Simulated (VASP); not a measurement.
# ZrB2IrRu3Pt (an interface model) in VASP: single point with PBE

Aim: the single point of ZrB2IrRu3Pt (an interface model) with PBE.

Everything below comes from runs of VASP 6.6.1. Logs are shortened: lines on timing, memory, paths and dates and some standing lists are left out, and cuts for length are marked.

### 1 The structure

The cell holds a interface, 8 atoms: a = 2.977 Å, b = 4.806 Å, c = 7.540 Å, α = 88.31°, β = 89.30°, γ = 90.69°.

The cell was built by a generator and needn't be a form met in nature.

### 2 Single point, PBE

File INCAR:

```
ALGO = Fast ; EDIFF = 1E-6
ENCUT = 520 ; GGA = PE
ISIF = 2 ; ISMEAR = -1
LASPH = T ; LCHARG = F
LREAL = F ; LWAVE = F
NBANDS = 50 ; NELM = 100
PREC = Accurate ; SIGMA = 0.1
```

File KPOINTS:

```
Automatic mesh
0
Gamma
  6 4 3
  0.5 0 0.5
```

File POSCAR:

```
ZrB2IrRu3Pt
1.0
    2.9765680000     -0.0181450000      0.0183840000
   -0.0294120000      4.8057680000      0.0715690000
    0.0460910000      0.1106930000      7.5391550000
Zr Ru B Pt Ir
1 3 2 1 1
Direct
    0.6381860000      0.5421680000      0.5181680000
    0.0928610000      0.0292550000      0.5271160000
    0.0826930000      0.3043670000      0.2097680000
    0.1031540000      0.8222590000      0.2066530000
    0.6023900000      0.0403980000      0.3059280000
    0.6079890000      0.5537370000      0.0920230000
    0.1122070000      0.7277580000      0.8081860000
    0.6017880000      0.2535270000      0.7928920000
```

Potentials or basis: VASP PAW PBE potentials, release 64 (Zr_sv, Ru_pv, B, Pt, Ir).

Launch:

```console
cat potpaw_PBE.64/Zr_sv/POTCAR potpaw_PBE.64/Ru_pv/POTCAR potpaw_PBE.64/B/POTCAR potpaw_PBE.64/Pt/POTCAR potpaw_PBE.64/Ir/POTCAR > POTCAR
mpirun -np 1 vasp_std > vasp.out
```

OUTCAR:

```text
EDIFF = 1E-6
   ENCUT = 520
   GGA = PE
   ISIF = 2
   ISMEAR = -1
   LASPH = T
   LREAL = F
   NELM = 100
   PREC = Accurate

 ion  position               nearest neighbor table
   1  0.638  0.542  0.518-   8 2.46   2 2.69   7 2.78   2 2.83   5 2.84   7 2.85   2 2.87   3 2.93
                             2 2.93   5 2.94   4 2.99   3 3.11   4 3.13
   2  0.093  0.029  0.527-   5 2.23   5 2.24   7 2.53   4 2.64   1 2.69   3 2.70   8 2.72   8 2.76
                             1 2.83   1 2.87   1 2.93
   3  0.083  0.304  0.210-   5 2.01   6 2.06   6 2.13   5 2.13   4 2.32   4 2.49   2 2.70   1 2.93
                             1 3.11
   4  0.103  0.822  0.207-   5 1.98   5 1.98   6 2.15   6 2.18   3 2.32   3 2.49   2 2.64   1 2.99
                             7 3.05   1 3.13
   5  0.602  0.040  0.306-   4 1.98   4 1.98   3 2.01   3 2.13   2 2.23   2 2.24   1 2.84   1 2.94

   6  0.608  0.554  0.092-   3 2.06   3 2.13   4 2.15   4 2.18   7 2.71   8 2.71   7 2.73
   7  0.112  0.728  0.808-   2 2.53   6 2.71   8 2.72   8 2.73   6 2.73   1 2.78   1 2.85   8 2.90
                             8 2.96   4 3.05
   8  0.602  0.254  0.793-   1 2.46   6 2.71   2 2.72   7 2.72   7 2.73   2 2.76   7 2.90   7 2.96

  LATTYP: Found a triclinic cell.
 ALAT       =     5.6227354571
 B/A-ratio  =     0.5294006979
 C/A-ratio  =     1.6114271169
 COS(alpha) =     0.0037208135
 COS(beta)  =     0.4764290659
 COS(gamma) =     0.5190385735

  Lattice vectors:

 A1 = (  -2.9471560000,  -4.7876230000,  -0.0899530000)
 A2 = (  -2.9765680000,   0.0181450000,  -0.0183840000)
 A3 = (  -0.0166790000,  -4.9164610000,  -7.6107240000)

Analysis of symmetry for initial positions (statically):
=====================================================================
 Subroutine PRICEL returns:
 Original cell was already a primitive cell.

 Routine SETGRP: Setting up the symmetry group for a
 triclinic supercell.

 Subroutine GETGRP returns: Found  1 space group operations
 (whereof  1 operations were pure point group operations)
 out of a pool of  2 trial point group operations.

The static configuration has the point symmetry C_1 .

Analysis of symmetry for dynamics (positions and initial velocities):
=====================================================================
 Subroutine PRICEL returns:
 Original cell was already a primitive cell.

 Routine SETGRP: Setting up the symmetry group for a
 triclinic supercell.

[... 116 lines left out ...]
   EDIFF  = 0.1E-05   stopping-criterion for ELM
   LREAL  =      F    real-space projection
   EDIFFG = 0.1E-04   stopping-criterion for IOM
   NSW    =      0    number of steps for IOM
   IBRION =     -1    ionic relax: 0-MD 1-quasi-New 2-CG
   NFREE  =      0    steps in history (QN), initial steepest desc. (CG)
   ISIF   =      2    stress and relaxation
   ISYM   =      2    0-nonsym 1-usesym 2-fastsym
   POTIM  = 0.5000    time-step for ionic-motion
   TEBEG  =    0.0;   TEEND  =   0.0 temperature during run
   PSTRESS=    0.0 pullay stress
   NELECT =      79.0000    total number of electrons
   NUPDOWN=      -1.0000    fix difference up-down
   EMIN   =  10.00;   EMAX   =-10.00  energy-range for DOS
   EFERMI =   0.00;   METHOD = LEGACY
   ISMEAR =    -1;   SIGMA  =   0.10  broadening in eV -4-tet -1-fermi 0-gaus
   EFERMI_NEDOS =   21; number of points for ismear=-14 and -15
   IALGO  =     68    algorithm
   IMIX   =      4    mixing-type and parameters
     AMIX     =   0.40;   BMIX     =  1.00
     AMIX_MAG =   1.60;   BMIX_MAG =  1.00
  volume/ion in A,a.u.               =      13.48        90.95
  Fermi-wavevector in a.u.,A,eV,Ry     =   1.475909  2.789063 29.637654  2.178306
  Thomas-Fermi vector in A             =   2.590500
   LORBIT       =      0    0 simple, 1 ext, 2 COOP (PROOUT), +10 PAW based schemes
   GGA     = PE    functional components
   LHFCALC =     F    Hartree Fock is set to
   AEXX    =    0.0000 exact exchange contribution
   IVDW    =     0    specifies the selected vdW correction
   LEPSILON=     F    determine dielectric tensor
   LRPA    =     F    only Hartree local field effects (RPA)
 non-spin polarized calculation
 RMM-DIIS sequential band-by-band and
  energy-cutoff  :      520.00
  volume of cell :      107.81
 maximum number of plane-waves:      2923
 NGX is ok and might be reduce to    24
   NGX = 11   NGY = 17   NGZ = 29

 number of electron      79.0000000 magnetization

 Free energy of the ion-electron system (eV)
  ---------------------------------------------------
  ext. energy  EPLUGINS =         0.00000000
  ---------------------------------------------------
  free energy    TOTEN  =       -63.00624138 eV

  energy without entropy =      -62.80523786  energy(sigma->0) =      -62.90573962

 E-fermi :  10.4155     XC(G=0): -12.9544

 val. band max:       10.4123136222   @ k =   0.4167   0.2500   0.1667
 cond. band min:      10.4224206389   @ k =  -0.4167   0.2500   0.5000
 fundamental gap:      0.0101070167
 Fermi energy:        10.4155102017

 k-point     1 :       0.0833    0.0000    0.1667
  band No.  band energies     occupation
      1     -38.2627      2.00000
      2     -33.6386      2.00000
      3     -32.6545      2.00000
      4     -32.5236      2.00000
      5     -32.4811      2.00000
      6     -32.3411      2.00000
[... 1261 lines left out ...]
     49      14.4876      0.00000
     50      15.1792      0.00000

 [... further k-points ...]
[... 5 lines left out ...]
  --------------------------------------------------------------------------------------
  -------------------------------------------------------------------------------------
  Total        7.7721228     26.0617198      5.2858496      0.9856168     -3.6956521     -0.5771817
  in kB      115.4986790    387.2937017     78.5510815     14.6468917    -54.9197361     -8.5772865
  external PRESSURE =     193.7811541 kB  Pullay stress =       0.0000000 kB

 VOLUME and BASIS-vectors are now :
 -----------------------------------------------------------------------------
  energy-cutoff  :      520.00
  volume of cell :      107.81
      direct lattice vectors                 reciprocal lattice vectors
     2.976568000 -0.018145000  0.018384000     0.335982984  0.002087311 -0.002084695
    -0.029412000  4.805768000  0.071569000     0.001287714  0.208136795 -0.003063823
     0.046091000  0.110693000  7.539155000    -0.000831509 -0.001980927  0.132675028

 POSITION                                       TOTAL-FORCE (eV/Angst)
 -----------------------------------------------------------------------------------
      1.90754      2.65131      3.95708        -0.732279      0.552649     -2.507768
      0.29984      0.19726      3.97781         0.501607      1.731851     -0.016458
      0.24686      1.48444      1.60478         1.009813      2.931862     -1.296261
      0.29239      3.97259      1.61873         0.298881     -4.304098     -2.367400
      1.80597      0.21708      2.32040        -0.647962      0.828897      2.948130
      1.79768      2.66029      0.74458        -0.382953      0.347576     -1.707398
      0.34984      3.58486      6.14719         0.080782      0.004196      2.332840
      1.82035      1.29524      6.00694        -0.127888     -2.092934      2.614315
 -----------------------------------------------------------------------------------
    total drift:                                0.002019      0.000788      0.002323

  FREE ENERGIE OF THE ION-ELECTRON SYSTEM (eV)
  ---------------------------------------------------
  free  energy   TOTEN  =       -63.0062413760 eV

  energy  without entropy=      -62.8052378565  energy(sigma->0) =      -62.90573962
```

It took 4.8 min on 1 thread of Intel Xeon Platinum 8488C (Sapphire Rapids), shared host; peak memory 0.35 GiB.

What came out:

* Free energy: -63.0062 eV
* Pressure: 19.4 GPa
* Largest force: 4.921 eV/Å
* Band gap on the k mesh: none (metal or under the smearing width)

Forces on the atoms (eV/Å):
```
Zr  -0.732  0.553 -2.508
Ru   0.502  1.732 -0.016
Ru   1.010  2.932 -1.296
Ru   0.299 -4.304 -2.367
B   -0.648  0.829  2.948
B   -0.383  0.348 -1.707
Pt   0.081  0.004  2.333
Ir  -0.128 -2.093  2.614
```

Levels at points of the mesh, in eV from the Fermi level:
```
           k point  band 36  band 37  band 38  band 39  band 40  band 41  band 42  band 43
(0.08, 0.00, 0.17)    -1.05    -0.85    -0.59    -0.02     0.22     0.46     0.58     0.76
```

Caveat: so large a pressure means that the cell lies far from this level's equilibrium, or that cutoff or potentials fall short.
